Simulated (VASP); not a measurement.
# BiP (buckled honeycomb sheet) in VASP: further runs

One slab, BiP (buckled honeycomb sheet), is run at these levels: PBE; tasks: single point.

All numbers are computed with VASP 6.6.1; they aren't measurements. Logs are shortened: lines on timing, memory, paths and dates and some standing lists are left out, and cuts for length are marked.

## Step 1: The structure

The cell holds a slab with vacuum, 2 atoms: a = 3.880 Å, b = 3.880 Å, c = 17.475 Å, α = 90.00°, β = 90.00°, γ = 120.00°.

## Step 2: Single point, PBE

File INCAR:

```
SYSTEM = BiP
PREC = Accurate
ENCUT = 520
EDIFF = 1E-6
ISMEAR = -1
SIGMA = 0.02
LREAL = .False.
LASPH = .True.
NELM = 100
ALGO = Fast
ISIF = 2
LWAVE = .False.
LCHARG = .False.
LDIPOL = .True.
IDIPOL = 3
DIPOL = 0.5 0.5 0.500
GGA = PE
NBANDS = 17
```

File KPOINTS:

```
Automatic mesh
0
Gamma
  12 12 1
  0 0 0
```

File POSCAR:

```
BiP
1.0
    3.8798743863      0.0000000000      0.0000000000
   -1.9399371932      3.3600697820      0.0000000000
    0.0000000000      0.0000000000     17.4754000000
P Bi
1 1
Direct
    0.3333333333      0.6666666667      0.4577856401
    0.6666666667      0.3333333333      0.5422143599
```

Potentials or basis: VASP PAW PBE potentials, release 64 (P, Bi_d).

Command:

```
$ cat potpaw_PBE.64/P/POTCAR potpaw_PBE.64/Bi_d/POTCAR > POTCAR
$ mpirun -np 1 vasp_std > vasp.out
```

OUTCAR:

```text
SYSTEM = BiP
   PREC = Accurate
   ENCUT = 520
   EDIFF = 1E-6
   ISMEAR = -1
   LREAL = .False.
   LASPH = .True.
   NELM = 100
   ISIF = 2
   GGA = PE

 ion  position               nearest neighbor table
   1  0.333  0.667  0.458-   2 2.68   2 2.68   2 2.68
   2  0.667  0.333  0.542-   1 2.68   1 2.68   1 2.68

  LATTYP: Found a hexagonal cell.
 ALAT       =     3.8798743863
 C/A-ratio  =     4.5041148914

  Lattice vectors:

 A1 = (   3.8798743863,   0.0000000000,   0.0000000000)
 A2 = (  -1.9399371932,   3.3600697820,   0.0000000000)
 A3 = (   0.0000000000,   0.0000000000,  17.4754000000)

Analysis of symmetry for initial positions (statically):
=====================================================================
 Subroutine PRICEL returns:
 Original cell was already a primitive cell.

 Routine SETGRP: Setting up the symmetry group for a
 hexagonal supercell.

 Subroutine GETGRP returns: Found  6 space group operations
 (whereof  6 operations were pure point group operations)
 out of a pool of 24 trial point group operations.

The static configuration has the point symmetry C_3v.

Analysis of symmetry for dynamics (positions and initial velocities):
=====================================================================
 Subroutine PRICEL returns:
 Original cell was already a primitive cell.

 Routine SETGRP: Setting up the symmetry group for a
 hexagonal supercell.

 Subroutine GETGRP returns: Found  6 space group operations
 (whereof  6 operations were pure point group operations)
 out of a pool of 24 trial point group operations.

The dynamic configuration has the point symmetry C_3v.

 Subroutine INISYM returns: Found  6 space group operations
 (whereof  6 operations are pure point group operations),
 and found     1 'primitive' translations

----------------------------------------------------------------------------------------

                                     Primitive cell

  volume of cell :     227.8207

  direct lattice vectors                    reciprocal lattice vectors
     3.879874386  0.000000000  0.000000000     0.257740303  0.148806433  0.000000000
    -1.939937193  3.360069782  0.000000000     0.000000000  0.297612867  0.000000000
     0.000000000  0.000000000 17.475400000     0.000000000  0.000000000  0.057223297

  length of vectors
     3.879874386  3.879874386 17.475400000     0.297612867  0.297612867  0.057223297

  position of ions in fractional coordinates (direct lattice)
[... 79 lines left out ...]
   ISIF   =      2    stress and relaxation
   ISYM   =      2    0-nonsym 1-usesym 2-fastsym
   POTIM  = 0.5000    time-step for ionic-motion
   TEBEG  =    0.0;   TEEND  =   0.0 temperature during run
   PSTRESS=    0.0 pullay stress
   NELECT =      20.0000    total number of electrons
   NUPDOWN=      -1.0000    fix difference up-down
   EMIN   =  10.00;   EMAX   =-10.00  energy-range for DOS
   EFERMI =   0.00;   METHOD = LEGACY
   ISMEAR =    -1;   SIGMA  =   0.02  broadening in eV -4-tet -1-fermi 0-gaus
   EFERMI_NEDOS =   21; number of points for ismear=-14 and -15
   IALGO  =     68    algorithm
   IMIX   =      4    mixing-type and parameters
     AMIX     =   0.40;   BMIX     =  1.00
     AMIX_MAG =   1.60;   BMIX_MAG =  1.00
  volume/ion in A,a.u.               =     113.91       768.70
  Fermi-wavevector in a.u.,A,eV,Ry     =   0.727591  1.374947  7.202764  0.529388
  Thomas-Fermi vector in A             =   1.818852
   LORBIT       =      0    0 simple, 1 ext, 2 COOP (PROOUT), +10 PAW based schemes
   GGA     = PE    functional components
   LHFCALC =     F    Hartree Fock is set to
   AEXX    =    0.0000 exact exchange contribution
   IVDW    =     0    specifies the selected vdW correction
   LEPSILON=     F    determine dielectric tensor
   LRPA    =     F    only Hartree local field effects (RPA)
 non-spin polarized calculation
 RMM-DIIS sequential band-by-band and
  energy-cutoff  :      520.00
  volume of cell :      227.82
 maximum number of plane-waves:      6152
 NGX is ok and might be reduce to    30
   NGX = 15   NGY = 15   NGZ = 65

 dipolmoment           0.000000      0.000000      0.000005 electrons x Angstroem

 number of electron      20.0000004 magnetization

 dipolmoment           0.000000      0.000000     -0.104356 electrons x Angstroem

 Free energy of the ion-electron system (eV)
  ---------------------------------------------------
  ext. energy  EPLUGINS =         0.00000000
  ---------------------------------------------------
  free energy    TOTEN  =        -8.79843097 eV

  energy without entropy =       -8.79843097  energy(sigma->0) =       -8.79843097

 E-fermi :  -2.2432     XC(G=0):  -3.0494

 val. band max:       -2.6363306598   @ k =   0.0000   0.0000   0.0000
 cond. band min:      -1.1851359382   @ k =   0.0000   0.0000   0.0000
 fundamental gap:      1.4511947216
 Fermi energy:        -2.2432395015

 k-point     1 :       0.0000    0.0000    0.0000
  band No.  band energies     occupation
      1     -24.8219      2.00000
      2     -24.8219      2.00000
      3     -24.7452      2.00000
      4     -24.7416      2.00000
      5     -24.7416      2.00000
      6     -15.2127      2.00000
[... 357 lines left out ...]
      4     -24.7557      2.00000
      5     -24.7090      2.00000
      6     -12.5515      2.00000
[... 9 lines left out ...]
     16       5.4093      0.00000
     17       5.5610      0.00000

------------------------ aborting loop because EDIFF is reached ----------------------------------------

 vacuum level on the upper side and lower side of the slab       (xc-potential included)        -0.712         0.685

  FORCE on cell =-STRESS in cart. coord.  units (eV):
  Direction    XX          YY          ZZ          XY          YZ          ZX
  --------------------------------------------------------------------------------------
  -------------------------------------------------------------------------------------
  Total       -0.0429732     -0.0429732     -0.0201424      0.0000000      0.0000000      0.0000000
  in kB       -0.3022142     -0.3022142     -0.1416541      0.0000000      0.0000000      0.0000000
  external PRESSURE =      -0.2486942 kB  Pullay stress =       0.0000000 kB

 VOLUME and BASIS-vectors are now :
 -----------------------------------------------------------------------------
  energy-cutoff  :      520.00
  volume of cell :      227.82
      direct lattice vectors                 reciprocal lattice vectors
     3.879874386  0.000000000  0.000000000     0.257740303  0.148806433  0.000000000
    -1.939937193  3.360069782  0.000000000     0.000000000  0.297612867  0.000000000
     0.000000000  0.000000000 17.475400000     0.000000000  0.000000000  0.057223297

 POSITION                                       TOTAL-FORCE (eV/Angst)
 -----------------------------------------------------------------------------------
     -0.00000      2.24005      7.99999        -0.000000      0.000000      0.003057
      1.93994      1.12002      9.47541         0.000000     -0.000000     -0.003057
 -----------------------------------------------------------------------------------
    total drift:                                0.000000      0.000000      0.000399

  FREE ENERGIE OF THE ION-ELECTRON SYSTEM (eV)
  ---------------------------------------------------
  free  energy   TOTEN  =        -8.7984309734 eV

  energy  without entropy=       -8.7984309734  energy(sigma->0) =       -8.79843097

 vacuum level on the upper side and lower side of the slab         1.835         3.284
```

OSZICAR:

```text
N       E                     dE             d eps       ncg     rms          rms(c)
DAV:   1     0.123926854796E+03    0.12393E+03   -0.88230E+03   774   0.889E+02
DAV:   2     0.149090915570E+01   -0.12244E+03   -0.11971E+03   792   0.220E+02
DAV:   3    -0.890413571041E+01   -0.10395E+02   -0.10358E+02   794   0.745E+01
[... 14 lines left out ...]
RMM:  18    -0.879841872352E+01   -0.11569E-04   -0.93059E-07   699   0.371E-03    0.925E-04
RMM:  19    -0.879842464190E+01   -0.59184E-05   -0.32122E-07   595   0.264E-03    0.512E-04
RMM:  20    -0.879842888905E+01   -0.42472E-05   -0.27707E-07   606   0.226E-03    0.418E-04
RMM:  21    -0.879843040356E+01   -0.15145E-05   -0.10660E-07   538   0.196E-03    0.126E-04
RMM:  22    -0.879843097340E+01   -0.56984E-06   -0.78485E-08   501   0.188E-03
   1 F= -.87984310E+01 E0= -.87984310E+01  d E =-.334878E-10
```

stdout:

```text
POSCAR found type information on POSCAR P Bi
 POSCAR found :  2 types and       2 ions
 scaLAPACK will be used
 LDA part: xc-table for (Slater+PW92), standard interpolation
 POSCAR, INCAR and KPOINTS ok, starting setup
 FFT: planning ... GRIDC
 FFT: planning ... GRID_SOFT
 FFT: planning ... GRID
 WAVECAR not read
 entering main loop
```

Run time: 62 s. Hardware: 1 thread of Intel Xeon 6975P-C (Granite Rapids), shared host; peak memory 0.37 GiB.

Results:

```yaml
Free_energy: -8.7984 eV
Largest_force: 0.003 eV/Å
Band_gap_on_the_k_mesh: 1.45 eV, direct
```

Forces in eV/Å, atoms in the order of the input:
```
P    0.000  0.000  0.003
Bi   0.000  0.000 -0.003
```

Caveat: spin-orbit coupling is left out, which as a rule narrows the gap of such compounds by several tenths of an eV.

## Step 3: Single point, PBE, non-collinear spin, zero start, spin-orbit coupling

File INCAR:

```
ALGO = Fast
DIPOL = 0.5 0.5 0.500
EDIFF = 1E-6
ENCUT = 520
GGA = PE
GGA_COMPAT = F
IDIPOL = 3
ISIF = 2
ISMEAR = -1
LASPH = T
LCHARG = F
LDIPOL = T
LORBIT = 11
LORBMOM = T
LREAL = F
LSORBIT = T
LWAVE = F
MAGMOM = 0 0 0 0 0 0
NBANDS = 32
NELM = 150
PREC = Accurate
SIGMA = 0.02
```

File KPOINTS:

```
k-points
0
Gamma
  12 12 1
```

POSCAR is that of step 2.

Potentials or basis: VASP PAW PBE potentials, release 64 (P, Bi_d).

Command:

```
$ cat potpaw_PBE.64/P/POTCAR potpaw_PBE.64/Bi_d/POTCAR > POTCAR
$ mpirun -np 1 vasp_ncl > vasp.out
```

It took 9.9 min on 1 thread of Intel Xeon 6975P-C (Granite Rapids), shared host; peak memory 1.1 GiB.

Results (log left out):

* Free energy: -9.5054 eV
* Largest force: 0.047 eV/Å
* Net moment: 0.00 μB per cell
* Valence electrons inside the program's atomic spheres: P 2.42; Bi 12.83

Forces on the atoms (eV/Å):
```
P    0.000  0.000 -0.047
Bi   0.000  0.000  0.047
```

Moments on the atoms (μB; x, y, z):
```
P   0.00 0.00 0.00
Bi  0.00 0.00 0.00
```
